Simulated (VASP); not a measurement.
# GaBiI2 in VASP: notebook

The runs below take GaBiI2 through single point, with PBE.

Program: VASP 6.6.1. These are calculated values, not measurements. Logs are shortened: lines on timing, memory, paths and dates and some standing lists are left out, and cuts for length are marked.

### 1 Starting point

The cell holds a slab with vacuum, 4 atoms: a = 4.767 Å, b = 4.767 Å, c = 19.080 Å, α = 90.00°, β = 90.00°, γ = 120.00°.

The cell was built by a generator and needn't be a form met in nature.

### 2 Single point, PBE

INCAR reads:

```
ALGO     = Normal         # electronic algorithm
EDIFF    = 1E-6           # SCF threshold, eV
ENCUT    = 520            # plane-wave cutoff, eV
GGA      = PE             # functional
ISIF     = 2              # what is computed and relaxed
ISMEAR   = -1             # smearing method
LASPH    = T              # aspherical terms in the spheres
LCHARG   = T              # write CHGCAR
LELF     = T              # ELF
LREAL    = F              # projectors in reciprocal space
LVHAR    = T            
LWAVE    = F              # write WAVECAR
NBANDS   = 29             # bands
NELM     = 80             # most SCF steps
PREC     = Accurate       # precision mode
SIGMA    = 0.05           # smearing width, eV
```

KPOINTS reads:

```
k-points
0
Gamma
  6 6 1
```

POSCAR reads:

```
GaBiI2
1.0
    4.7666170441      0.0000000000      0.0000000000
   -2.3833085221      4.1280114503      0.0000000000
    0.0000000000      0.0000000000     19.0800000000
Ga Bi I
1 1 2
Direct
    0.3333333333      0.6666666667      0.5223443560
    0.6666666667      0.3333333333      0.4845413436
    0.3333333333      0.6666666667      0.6565057763
    0.6666666667      0.3333333333      0.3366085240
```

Potentials or basis: VASP PAW PBE potentials, release 64 (Ga_d, Bi_d, I).

Command:

```sh
> cat potpaw_PBE.64/Ga_d/POTCAR potpaw_PBE.64/Bi_d/POTCAR potpaw_PBE.64/I/POTCAR > POTCAR
> mpirun -np 1 vasp_std > vasp.out
```

OUTCAR:

```text
EDIFF = 1E-6
   ENCUT = 520
   GGA = PE
   ISIF = 2
   ISMEAR = -1
   LASPH = T
   LREAL = F
   NELM = 80
   PREC = Accurate

 ion  position               nearest neighbor table
   1  0.333  0.667  0.522-   3 2.56   2 2.84   2 2.84   2 2.84
   2  0.667  0.333  0.485-   4 2.82   1 2.84   1 2.84   1 2.84
   3  0.333  0.667  0.657-   1 2.56
   4  0.667  0.333  0.337-   2 2.82

  LATTYP: Found a hexagonal cell.
 ALAT       =     4.7666170441
 C/A-ratio  =     4.0028388737

  Lattice vectors:

 A1 = (   4.7666170441,   0.0000000000,   0.0000000000)
 A2 = (  -2.3833085221,   4.1280114503,   0.0000000000)
 A3 = (   0.0000000000,   0.0000000000,  19.0800000000)

Analysis of symmetry for initial positions (statically):
=====================================================================
 Subroutine PRICEL returns:
 Original cell was already a primitive cell.

 Routine SETGRP: Setting up the symmetry group for a
 hexagonal supercell.

 Subroutine GETGRP returns: Found  6 space group operations
 (whereof  6 operations were pure point group operations)
 out of a pool of 24 trial point group operations.

The static configuration has the point symmetry C_3v.

Analysis of symmetry for dynamics (positions and initial velocities):
=====================================================================
 Subroutine PRICEL returns:
 Original cell was already a primitive cell.

 Routine SETGRP: Setting up the symmetry group for a
 hexagonal supercell.

 Subroutine GETGRP returns: Found  6 space group operations
 (whereof  6 operations were pure point group operations)
 out of a pool of 24 trial point group operations.

The dynamic configuration has the point symmetry C_3v.

 Subroutine INISYM returns: Found  6 space group operations
 (whereof  6 operations are pure point group operations),
 and found     1 'primitive' translations

----------------------------------------------------------------------------------------

                                     Primitive cell

  volume of cell :     375.4305

  direct lattice vectors                    reciprocal lattice vectors
     4.766617044  0.000000000  0.000000000     0.209792394  0.121123695  0.000000000
[... 68 lines left out ...]
   LSORBIT =      F    spin-orbit coupling
   LASPH  =      T    aspherical Exc in radial PAW
   ENCUT  =  520.0 eV  38.22 Ry    6.18 a.u.   8.86  8.86 35.48*2*pi/ulx,y,z
   NELM   =     80;   NELMIN=  2; NELMDL= -5     # of ELM steps
   EDIFF  = 0.1E-05   stopping-criterion for ELM
   LREAL  =      F    real-space projection
   EDIFFG = 0.1E-04   stopping-criterion for IOM
   NSW    =      0    number of steps for IOM
   IBRION =     -1    ionic relax: 0-MD 1-quasi-New 2-CG
   NFREE  =      0    steps in history (QN), initial steepest desc. (CG)
   ISIF   =      2    stress and relaxation
   ISYM   =      2    0-nonsym 1-usesym 2-fastsym
   POTIM  = 0.5000    time-step for ionic-motion
   TEBEG  =    0.0;   TEEND  =   0.0 temperature during run
   PSTRESS=    0.0 pullay stress
   NELECT =      42.0000    total number of electrons
   NUPDOWN=      -1.0000    fix difference up-down
   EMIN   =  10.00;   EMAX   =-10.00  energy-range for DOS
   EFERMI =   0.00;   METHOD = LEGACY
   ISMEAR =    -1;   SIGMA  =   0.05  broadening in eV -4-tet -1-fermi 0-gaus
   EFERMI_NEDOS =   21; number of points for ismear=-14 and -15
   IALGO  =     38    algorithm
   IMIX   =      4    mixing-type and parameters
     AMIX     =   0.40;   BMIX     =  1.00
     AMIX_MAG =   1.60;   BMIX_MAG =  1.00
  volume/ion in A,a.u.               =      93.86       633.38
  Fermi-wavevector in a.u.,A,eV,Ry     =   0.788826  1.490666  8.466185  0.622247
  Thomas-Fermi vector in A             =   1.893846
   LORBIT       =      0    0 simple, 1 ext, 2 COOP (PROOUT), +10 PAW based schemes
   GGA     = PE    functional components
   LHFCALC =     F    Hartree Fock is set to
   AEXX    =    0.0000 exact exchange contribution
   IVDW    =     0    specifies the selected vdW correction
   LEPSILON=     F    determine dielectric tensor
   LRPA    =     F    only Hartree local field effects (RPA)
 non-spin polarized calculation
  energy-cutoff  :      520.00
  volume of cell :      375.43
 maximum number of plane-waves:     10133
 NGX is ok and might be reduce to    36
   NGX = 17   NGY = 17   NGZ = 71

 number of electron      42.0000004 magnetization

 Free energy of the ion-electron system (eV)
  ---------------------------------------------------
  ext. energy  EPLUGINS =         0.00000000
  ---------------------------------------------------
  free energy    TOTEN  =       -10.63838241 eV

  energy without entropy =      -10.63257936  energy(sigma->0) =      -10.63548089

 E-fermi :  -1.9953     XC(G=0):  -4.0751

 val. band max:       -2.0108132808   @ k =   0.0000   0.0000   0.0000
 cond. band min:      -1.2415936837   @ k =   0.1667   0.0000   0.0000
 fundamental gap:      0.7692195972
 Fermi energy:        -1.9952666775

 k-point     1 :       0.0000    0.0000    0.0000
  band No.  band energies     occupation
      1     -24.8562      2.00000
      2     -24.7908      2.00000
      3     -24.7908      2.00000
      4     -24.7116      2.00000
      5     -24.7116      2.00000
      6     -16.9008      2.00000
[... 213 lines left out ...]
     28       5.0329      0.00000
     29       5.0784      0.00000

------------------------ aborting loop because EDIFF is reached ----------------------------------------

  FORCE on cell =-STRESS in cart. coord.  units (eV):
  Direction    XX          YY          ZZ          XY          YZ          ZX
  --------------------------------------------------------------------------------------
  -------------------------------------------------------------------------------------
  Total       -0.0188492     -0.0188492     -0.0236039      0.0000000     -0.0000000      0.0000000
  in kB       -0.0804404     -0.0804404     -0.1007315      0.0000000     -0.0000000      0.0000000
  external PRESSURE =      -0.0872041 kB  Pullay stress =       0.0000000 kB

 VOLUME and BASIS-vectors are now :
 -----------------------------------------------------------------------------
  energy-cutoff  :      520.00
  volume of cell :      375.43
      direct lattice vectors                 reciprocal lattice vectors
     4.766617044  0.000000000  0.000000000     0.209792394  0.121123695  0.000000000
    -2.383308522  4.128011450  0.000000000     0.000000000  0.242247390  0.000000000
     0.000000000  0.000000000 19.080000000     0.000000000  0.000000000  0.052410901

 POSITION                                       TOTAL-FORCE (eV/Angst)
 -----------------------------------------------------------------------------------
     -0.00000      2.75201      9.96633        -0.000000      0.000000     -0.004621
      2.38331      1.37600      9.24505         0.000000     -0.000000     -0.011860
     -0.00000      2.75201     12.52613         0.000000     -0.000000      0.007914
      2.38331      1.37600      6.42249         0.000000     -0.000000      0.008567
 -----------------------------------------------------------------------------------
    total drift:                                0.000000     -0.000001      0.001063

  FREE ENERGIE OF THE ION-ELECTRON SYSTEM (eV)
  ---------------------------------------------------
  free  energy   TOTEN  =       -10.6383824123 eV

  energy  without entropy=      -10.6325793618  energy(sigma->0) =      -10.63548089
```

stdout:

```text
POSCAR found type information on POSCAR GaBiI
 POSCAR found :  3 types and       4 ions
 scaLAPACK will be used
 LDA part: xc-table for (Slater+PW92), standard interpolation
 POSCAR, INCAR and KPOINTS ok, starting setup
 FFT: planning ... GRIDC
 FFT: planning ... GRID_SOFT
 FFT: planning ... GRID
 WAVECAR not read
 entering main loop
```

Wall time 3 min (1 thread of Intel Xeon Platinum 8375C at 2.90GHz (Ice Lake), shared host); peak memory 0.47 GiB.

Results:

| Property | Result |
| --- | --- |
| Free energy | -10.6384 eV |
| Largest force | 0.012 eV/Å |
| Band gap on the k mesh | none (metal or under the smearing width) |

Forces in eV/Å, atoms in the order of the input:
```
Ga   0.000  0.000 -0.005
Bi   0.000  0.000 -0.012
I    0.000  0.000  0.008
I    0.000  0.000  0.009
```

Levels at points of the mesh, in eV from the Fermi level:
```csv
k point,band 17,band 18,band 19,band 20,band 21,band 22,band 23,band 24,band 25,band 26
"(0.00, 0.00, 0.00)",-1.50,-0.99,-0.99,-0.89,-0.02,-0.02,1.57,3.43,3.43,4.39
"(0.50, 0.00, 0.00)",-2.19,-1.89,-1.63,-1.20,-0.51,0.91,2.04,3.65,5.47,5.70
```

Caveat: spin-orbit coupling is left out, which moves the levels of the heavy elements.

### 3 Single point, PBE

This run uses another cell than the first one, of 94.92 Å³/atom, 1.011 times its volume.

INCAR reads:

```
SYSTEM = GaBiI2
ALGO = Normal
EDIFF = 1E-6
ENCUT = 520
GGA = PE
ISIF = 2
ISMEAR = -1
LASPH = .True.
LCHARG = .True.
LELF = .True.
LREAL = .False.
LVHAR = .True.
LWAVE = .False.
NBANDS = 29
NELM = 80
PREC = Accurate
SIGMA = 0.05
```

KPOINTS reads:

```
k-points
0
Gamma
  6 6 1
  0 0 0
```

POSCAR reads:

```
GaBiI2
1.0
    4.7934828712      0.0000000000      0.0000000000
   -2.3967414356      4.1512779390      0.0000000000
    0.0000000000      0.0000000000     19.0800000000
Ga Bi I
1 1 2
Direct
    0.3333333333      0.6666666667      0.5213807507
    0.6666666667      0.3333333333      0.4853831949
    0.3333333333      0.6666666667      0.6559082389
    0.6666666667      0.3333333333      0.3373278154
```

Potentials or basis: VASP PAW PBE potentials, release 64 (Ga_d, Bi_d, I).

Command:

```sh
> cat potpaw_PBE.64/Ga_d/POTCAR potpaw_PBE.64/Bi_d/POTCAR potpaw_PBE.64/I/POTCAR > POTCAR
> mpirun -np 1 vasp_std > vasp.out
```

It took 3.2 min on 1 thread of Intel Xeon Platinum 8375C at 2.90GHz (Ice Lake), shared host; peak memory 0.46 GiB.

It converged, with:

| Item | Value |
| --- | --- |
| Free energy | -10.6365 eV |
| Largest force | 0.069 eV/Å |
| Band gap on the k mesh | none (metal or under the smearing width) |

Forces on the atoms (eV/Å):
```
Ga   0.000  0.000  0.069
Bi   0.000  0.000 -0.066
I    0.000  0.000 -0.014
I    0.000  0.000  0.012
```

Levels at points of the mesh, in eV from the Fermi level:
```csv
k point,band 18,band 19,band 20,band 21,band 22,band 23,band 24,band 25
"(0.00, 0.00, 0.00)",-0.97,-0.97,-0.93,-0.02,-0.02,1.61,3.42,3.42
"(0.50, 0.00, 0.00)",-1.83,-1.58,-1.18,-0.49,0.91,2.07,3.71,5.49
```

Caveat: spin-orbit coupling is left out, which moves the levels of the heavy elements.
